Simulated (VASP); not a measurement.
# GaF3 (P1) in VASP: further runs

The runs below take GaF3 through single point, with PBEsol.

Program: VASP 6.6.1. These are calculated values, not measurements. Logs are shortened: lines on timing, memory, paths and dates and some standing lists are left out, and cuts for length are marked.

### Step 1. The cell of the first run

The typed cell holds 8 atoms: a = 5.041 Å, b = 5.043 Å, c = 5.239 Å, α = 61.05°, β = 117.31°, γ = 119.37°.

### Step 2. Single point, PBEsol

File INCAR:

```
SYSTEM = GaF3
PREC = Accurate
ENCUT = 520
EDIFF = 1E-7
ISMEAR = 1
SIGMA = 0.15
LREAL = .False.
LASPH = .True.
NELM = 60
ALGO = Normal
ISIF = 2
LWAVE = .False.
LCHARG = .False.
GGA = PS
NBANDS = 44
```

File KPOINTS:

```
Automatic mesh
0
Gamma
  4 4 3
  0 0 0
```

File POSCAR:

```
GaF3
1.0
    5.0403310000      0.0265520000      0.0579050000
   -2.4971710000      4.3816530000      0.0174250000
   -2.4624750000      1.4979660000      4.3751460000
Ga F
2 6
Direct
    0.0247183717      0.0313923148      0.0198705761
    0.5042974071      0.5371023738      0.4758770678
    0.1331485411      0.6291881820      0.2781901289
    0.3336672298      0.2517032791      0.2743200043
    0.7392236884      0.9057472319      0.2376175805
    0.8518760826      0.3712403683      0.7114430586
    0.6729267137      0.7837664654      0.7654544667
    0.2409131960      0.1773584244      0.7310794773
```

Potentials or basis: VASP PAW PBE potentials, release 64 (Ga_d, F).

Started as:

```
cat potpaw_PBE.64/Ga_d/POTCAR potpaw_PBE.64/F/POTCAR > POTCAR
mpirun -np 1 vasp_std > vasp.out
```

OUTCAR:

```text
SYSTEM = GaF3
   PREC = Accurate
   ENCUT = 520
   EDIFF = 1E-7
   ISMEAR = 1
   LREAL = .False.
   LASPH = .True.
   NELM = 60
   ISIF = 2
   GGA = PS

 ion  position               nearest neighbor table
   1  0.025  0.031  0.020-   4 1.81   8 1.91   5 1.92   7 1.94   6 1.95   3 2.00
   2  0.504  0.537  0.476-   4 1.83   5 1.84   3 1.84   6 1.94   8 1.94   7 2.04
   3  0.133  0.629  0.278-   2 1.84   1 2.00
   4  0.334  0.252  0.274-   1 1.81   2 1.83
   5  0.739  0.906  0.238-   2 1.84   1 1.92
   6  0.852  0.371  0.711-   2 1.94   1 1.95
   7  0.673  0.784  0.765-   1 1.94   2 2.04
   8  0.241  0.177  0.731-   1 1.91   2 1.94

  LATTYP: Found a triclinic cell.
 ALAT       =     5.0433173256
 B/A-ratio  =     0.9994876807
 C/A-ratio  =     1.0361375544
 COS(alpha) =     0.0133119238
 COS(beta)  =     0.4798483538
 COS(gamma) =     0.4904888895

  Lattice vectors:

 A1 = (   2.4971710000,  -4.3816530000,  -0.0174250000)
 A2 = (   5.0403310000,   0.0265520000,   0.0579050000)
 A3 = (   0.0346960000,  -2.8836870000,   4.3577210000)

Analysis of symmetry for initial positions (statically):
=====================================================================
 Subroutine PRICEL returns:
 Original cell was already a primitive cell.

 Routine SETGRP: Setting up the symmetry group for a
 triclinic supercell.

 Subroutine GETGRP returns: Found  1 space group operations
 (whereof  1 operations were pure point group operations)
 out of a pool of  2 trial point group operations.

The static configuration has the point symmetry C_1 .

Analysis of symmetry for dynamics (positions and initial velocities):
=====================================================================
 Subroutine PRICEL returns:
 Original cell was already a primitive cell.

 Routine SETGRP: Setting up the symmetry group for a
 triclinic supercell.

 Subroutine GETGRP returns: Found  1 space group operations
 (whereof  1 operations were pure point group operations)
 out of a pool of  2 trial point group operations.

The dynamic configuration has the point symmetry C_1 .

 Subroutine INISYM returns: Found  1 space group operations
 (whereof  1 operations are pure point group operations),
 and found     1 'primitive' translations

[... 105 lines left out ...]
   NELM   =     60;   NELMIN=  2; NELMDL= -5     # of ELM steps
   EDIFF  = 0.1E-06   stopping-criterion for ELM
   LREAL  =      F    real-space projection
   EDIFFG = 0.1E-05   stopping-criterion for IOM
   NSW    =      0    number of steps for IOM
   IBRION =     -1    ionic relax: 0-MD 1-quasi-New 2-CG
   NFREE  =      0    steps in history (QN), initial steepest desc. (CG)
   ISIF   =      2    stress and relaxation
   ISYM   =      2    0-nonsym 1-usesym 2-fastsym
   POTIM  = 0.5000    time-step for ionic-motion
   TEBEG  =    0.0;   TEEND  =   0.0 temperature during run
   PSTRESS=    0.0 pullay stress
   NELECT =      68.0000    total number of electrons
   NUPDOWN=      -1.0000    fix difference up-down
   EMIN   =  10.00;   EMAX   =-10.00  energy-range for DOS
   EFERMI =   0.00;   METHOD = LEGACY
   ISMEAR =     1;   SIGMA  =   0.15  broadening in eV -4-tet -1-fermi 0-gaus
   EFERMI_NEDOS =   21; number of points for ismear=-14 and -15
   IALGO  =     38    algorithm
   IMIX   =      4    mixing-type and parameters
     AMIX     =   0.40;   BMIX     =  1.00
     AMIX_MAG =   1.60;   BMIX_MAG =  1.00
  volume/ion in A,a.u.               =      12.15        81.98
  Fermi-wavevector in a.u.,A,eV,Ry     =   1.453348  2.746430 28.738519  2.112222
  Thomas-Fermi vector in A             =   2.570625
   LORBIT       =      0    0 simple, 1 ext, 2 COOP (PROOUT), +10 PAW based schemes
   GGA     = PS    functional components
   LHFCALC =     F    Hartree Fock is set to
   AEXX    =    0.0000 exact exchange contribution
   IVDW    =     0    specifies the selected vdW correction
   LEPSILON=     F    determine dielectric tensor
   LRPA    =     F    only Hartree local field effects (RPA)
 non-spin polarized calculation
 Methfessel and Paxton  Order N= 1 SIGMA  =   0.15
  energy-cutoff  :      520.00
  volume of cell :       97.19
 maximum number of plane-waves:      2631
 NGX is ok and might be reduce to    40
   NGX = 19   NGY = 19   NGZ = 19

 number of electron      68.0000010 magnetization

 Free energy of the ion-electron system (eV)
  ---------------------------------------------------
  ext. energy  EPLUGINS =         0.00000000
  ---------------------------------------------------
  free energy    TOTEN  =       -38.73061179 eV

  energy without entropy =      -38.74596183  energy(sigma->0) =      -38.73572847

 E-fermi :  -1.4041     XC(G=0):  -9.9954

 val. band max:       -1.4410421359   @ k =   0.0000   0.0000   0.0000
 cond. band min:       2.7834322179   @ k =   0.0000   0.0000   0.0000
 fundamental gap:      4.2244743537
 Fermi energy:        -1.4041307290

 k-point     1 :       0.0000    0.0000    0.0000
  band No.  band energies     occupation
      1     -23.3772      2.00000
      2     -22.6486      2.00000
      3     -22.2015      2.00000
      4     -21.7145      2.00000
      5     -21.4391      2.00000
      6     -21.1417      2.00000
[... 1117 lines left out ...]
     43      13.4313      0.00000
     44      13.8503      0.00000

 [... further k-points ...]
[... 5 lines left out ...]
  --------------------------------------------------------------------------------------
  -------------------------------------------------------------------------------------
  Total        0.1608759      0.2069430     -0.6863886      0.4347743      0.4925602     -0.6525621
  in kB        2.6520242      3.4114348    -11.3150497      7.1672118      8.1198067    -10.7574226
  external PRESSURE =      -1.7505303 kB  Pullay stress =       0.0000000 kB

 VOLUME and BASIS-vectors are now :
 -----------------------------------------------------------------------------
  energy-cutoff  :      520.00
  volume of cell :       97.19
      direct lattice vectors                 reciprocal lattice vectors
     5.040331000  0.026552000  0.057905000     0.196976588  0.111971537  0.072527949
    -2.497171000  4.381653000  0.017425000    -0.000302798  0.228363415 -0.078357674
    -2.462475000  1.497966000  4.375146000    -0.002605777 -0.002391450  0.227915972

 POSITION                                       TOTAL-FORCE (eV/Angst)
 -----------------------------------------------------------------------------------
     -0.00273      0.16797      0.08891        -0.143722     -1.401528     -1.760377
      0.02875      3.07963      2.12059        -0.179849      0.633223      2.510617
     -1.58511      3.17714      1.23580        -0.678028      1.219625     -1.102469
      0.37774      1.52266      1.22390         0.903886     -0.309469     -0.545152
      0.87900      4.34424      1.09820         0.275050      0.063248     -0.288529
      1.61478      2.71498      3.16846        -0.544391      0.453491      0.237877
     -0.45034      4.59869      3.40160         0.148868     -0.700432     -0.118781
     -1.02888      1.87865      3.21562         0.218188      0.041842      1.066814
 -----------------------------------------------------------------------------------
    total drift:                                0.000036      0.000106      0.000019

  FREE ENERGIE OF THE ION-ELECTRON SYSTEM (eV)
  ---------------------------------------------------
  free  energy   TOTEN  =       -38.7306117919 eV

  energy  without entropy=      -38.7459618330  energy(sigma->0) =      -38.73572847
```

Wall time 1.8 min (1 thread of AMD EPYC 7R43 (Zen 3), shared host); peak memory 0.24 GiB.

Results:

```
Free energy            : -38.7306 eV
Pressure               : -0.2 GPa
Largest force          : 2.595 eV/Å
Band gap on the k mesh : 4.22 eV
```

Forces on the atoms (eV/Å):
```
Ga  -0.144 -1.402 -1.760
Ga  -0.180  0.633  2.511
F   -0.678  1.220 -1.102
F    0.904 -0.309 -0.545
F    0.275  0.063 -0.289
F   -0.544  0.453  0.238
F    0.149 -0.700 -0.119
F    0.218  0.042  1.067
```

Stress tensor (GPa, compression positive):
```
 0.27  0.72 -1.08
 0.72  0.34  0.81
-1.08  0.81 -1.13
```

Caveat: the k points lie up to 0.48 Å⁻¹ apart; the PAW data sets were made with another functional, which shifts forces and pressure a little.

### Step 3. Single point, PBEsol

File INCAR:

```
ALGO = Normal ; EDIFF = 1E-6
ENCUT = 520 ; GGA = PS
ISIF = 2 ; ISMEAR = 1
LASPH = T ; LCHARG = T
LELF = T ; LREAL = F
LVHAR = T ; LWAVE = F
NBANDS = 44 ; NELM = 80
PREC = Accurate ; SIGMA = 0.15
```

File KPOINTS:

```
k-points
0
Gamma
  4 4 3
```

File POSCAR:

```
GaF3
1.0
    5.0403310000      0.0265520000      0.0579050000
   -2.4971710000      4.3816530000      0.0174250000
   -2.4624750000      1.4979660000      4.3751460000
Ga F
2 6
Direct
    0.0048560447      0.0191275671      0.0070279970
    0.5205483117      0.5379843952      0.4993020283
    0.1178305489      0.6799432274      0.2592649505
    0.3749988321      0.2624677017      0.2820729166
    0.7396318003      0.9159142983      0.2318628485
    0.8357783263      0.3892008247      0.6932677062
    0.6760323503      0.7553725148      0.7611766512
    0.2540796147      0.1821523947      0.7555726173
```

Potentials or basis: VASP PAW PBE potentials, release 64 (Ga_d, F).

Started as:

```
cat potpaw_PBE.64/Ga_d/POTCAR potpaw_PBE.64/F/POTCAR > POTCAR
mpirun -np 1 vasp_std > vasp.out
```

Run time: 2 min. Hardware: 1 thread of AMD EPYC 7R43 (Zen 3), shared host; peak memory 0.25 GiB.

It converged, with:

```
Free energy            : -38.6353 eV
Pressure               : 2.6 GPa
Largest force          : 3.193 eV/Å
Band gap on the k mesh : 4.65 eV
```

Forces on the atoms (eV/Å):
```
Ga  -0.904  1.710 -1.107
Ga  -2.003 -0.402 -1.166
F    1.880 -1.225  1.481
F   -0.694 -0.375 -1.172
F   -0.014  0.048 -0.413
F    2.236 -0.633  2.190
F   -0.709  0.754  0.338
F    0.208  0.124 -0.152
```

Stress tensor (GPa, compression positive):
```
 3.58 -2.19  1.36
-2.19  1.51 -1.12
 1.36 -1.12  2.70
```

Levels at points of the mesh, in eV from the valence-band top:
```tsv
k point	band 30	band 31	band 32	band 33	band 34	band 35	band 36	band 37	band 38	band 39
(0.00, 0.00, 0.00)	-0.48	-0.43	-0.40	-0.10	0.00	4.65	10.20	11.59	11.79	12.20
(0.50, 0.00, 0.00)	-0.59	-0.45	-0.30	-0.26	-0.15	7.22	7.58	11.83	12.27	13.47
(0.00, 0.50, 0.00)	-0.44	-0.41	-0.35	-0.16	-0.11	7.19	7.53	11.65	12.32	13.10
(0.50, 0.50, 0.00)	-0.61	-0.53	-0.46	-0.27	-0.06	7.18	9.18	10.98	11.63	12.00
```

Caveat: the k points lie up to 0.48 Å⁻¹ apart; the PAW data sets were made with another functional, which shifts forces and pressure a little.

### Step 4. Single point, PBEsol

File INCAR:

```
  PREC = Accurate
  ENCUT = 520
  EDIFF = 1E-6
  ISMEAR = 1
  SIGMA = 0.15
  LREAL = F
  LASPH = T
  NELM = 80
  ALGO = Normal
  ISIF = 2
  LWAVE = F
  LCHARG = T
  GGA = PS
  LELF = T
  LVHAR = T
  NBANDS = 44
```

File KPOINTS:

```
regular mesh
0
Gamma
  4 4 3
```

File POSCAR:

```
GaF3
1.0
    5.0403310000      0.0265520000      0.0579050000
   -2.4971710000      4.3816530000      0.0174250000
   -2.4624750000      1.4979660000      4.3751460000
Ga F
2 6
Direct
   -0.0146818871      0.0142704534     -0.0080631613
    0.5240964572      0.5391341796      0.5132301371
    0.1285635371      0.6946219206      0.2708226746
    0.3913846153      0.2677017627      0.2761469379
    0.7386119844      0.9249062804      0.2177799738
    0.8581147189      0.3807370767      0.7184319160
    0.6784044730      0.7424608773      0.7631502145
    0.2703660208      0.1856489446      0.7773126937
```

Started as:

```
cat potpaw_PBE.64/Ga_d/POTCAR potpaw_PBE.64/F/POTCAR > POTCAR
mpirun -np 1 vasp_std > vasp.out
```

Run time: 2.3 min. Hardware: 1 thread of AMD EPYC 7R43 (Zen 3), shared host; peak memory 0.25 GiB.

Results (log left out):

```
Free energy            : -38.4750 eV
Pressure               : 2.8 GPa
Largest force          : 4.009 eV/Å
Band gap on the k mesh : 4.29 eV
```

Forces on the atoms (eV/Å):
```
Ga  -0.109  1.936  0.142
Ga   0.035 -2.683 -2.979
F    1.725 -1.239  1.302
F   -1.155  0.706 -0.137
F   -0.612 -0.471  0.532
F    0.483 -0.045  0.633
F   -0.959  1.923  1.202
F    0.592 -0.128 -0.696
```

Stress tensor (GPa, compression positive):
```
 1.55 -1.55 -0.88
-1.55  3.23  1.79
-0.88  1.79  3.60
```

Levels at points of the mesh, in eV from the valence-band top:
```tsv
k point	band 31	band 32	band 33	band 34	band 35	band 36	band 37	band 38
(0.00, 0.00, 0.00)	-0.76	-0.58	-0.30	0.00	4.29	9.93	11.26	11.41
(0.50, 0.00, 0.00)	-0.87	-0.80	-0.36	-0.11	6.76	7.39	11.52	11.66
(0.00, 0.50, 0.00)	-0.72	-0.58	-0.28	-0.10	6.70	7.36	11.18	11.70
(0.50, 0.50, 0.00)	-0.77	-0.65	-0.47	-0.07	6.89	8.79	10.56	11.19
```

Caveat: the k points lie up to 0.48 Å⁻¹ apart; the PAW data sets were made with another functional, which shifts forces and pressure a little.

### Step 5. Overview

| cell | gap on the mesh (eV) | pressure (GPa) | largest force (eV/Å) |
| --- | --- | --- | --- |
| as given, atomic positions A | 4.22 | -0.2 | 2.60 |
| as given, atomic positions B | 4.65 | 2.6 | 3.19 |
| as given, atomic positions C | 4.29 | 2.8 | 4.01 |

Alike in all rows: task single point; level PBEsol; potentials or basis VASP PAW PBE potentials, release 64 (Ga_d, F); no spin polarisation; k mesh 4 × 4 × 3; cutoff (eV) 520; smearing methfessel-paxton 0.15 eV.

Caveats: all runs use coarse meshes; the PAW data sets were made with another functional, which shifts forces and pressure a little.

Absolute energies hang on the potentials; compare differences alone.
